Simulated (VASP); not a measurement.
Wanted: the native input for a VASP 6.6.1 run.

| Item | Value |
| --- | --- |
| Task | single point |
| Functional | PBE |
| Dispersion | D3(BJ) |
| Potentials or basis | VASP PAW PBE potentials, release 64 (Sn_d, Cl) |
| Cutoff | 400 eV |
| k mesh | 1 × 1 × 1 |
| Occupations | gaussian, width 0.005 eV |
| Spin | no spin polarisation |
| Further INCAR settings | ALGO = Fast; EDIFF = 1e-06; NBANDS = 29; ISYM = 0 |

The structure of SnCl4 lies in POSCAR:

```
SnCl4
1.0
   14.2077045379      0.0000000000      0.0000000000
    0.0000000000     14.7077045379      0.0000000000
    0.0000000000      0.0000000000     15.2077045379
Sn Cl
1 4
Direct
    0.5026000000      0.5043000000      0.5008000000
    0.5365000000      0.3681000000      0.5703000000
    0.6234000000      0.6070000000      0.5257000000
    0.3631000000      0.5628000000      0.5557000000
    0.4872000000      0.4797000000      0.3510000000
```

These files were run (other wordings do the same):

INCAR

```
PREC = Accurate
ENCUT = 400
EDIFF = 1E-6
ISMEAR = 0
SIGMA = 0.005
LREAL = F
LASPH = T
NELM = 100
ALGO = Fast
ISIF = 2
LWAVE = F
LCHARG = F
GGA = PE
IVDW = 12
NBANDS = 29
ISYM = 0
```

KPOINTS

```
Automatic mesh
0
Gamma
  1 1 1
```

Potentials or basis: VASP PAW PBE potentials, release 64 (Sn_d, Cl).

The run is started by

```bash
$ cat potpaw_PBE.64/Sn_d/POTCAR potpaw_PBE.64/Cl/POTCAR > POTCAR
$ mpirun -np 4 vasp_gam > vasp.out
```

It gave:

```yaml
Largest_force: 0.043 eV/Å
Gap_between_the_frontier_levels: 3.98 eV
Dispersion_energy_per_atom: -0.042 eV
```

Caveat: spin-orbit coupling is left out, which moves the levels of the heavy elements.

It took 53 s on 4 MPI ranks on Intel(R) Xeon(R) Platinum 8488C (Sapphire Rapids) (shared host), peak memory 0.59 GiB a rank.
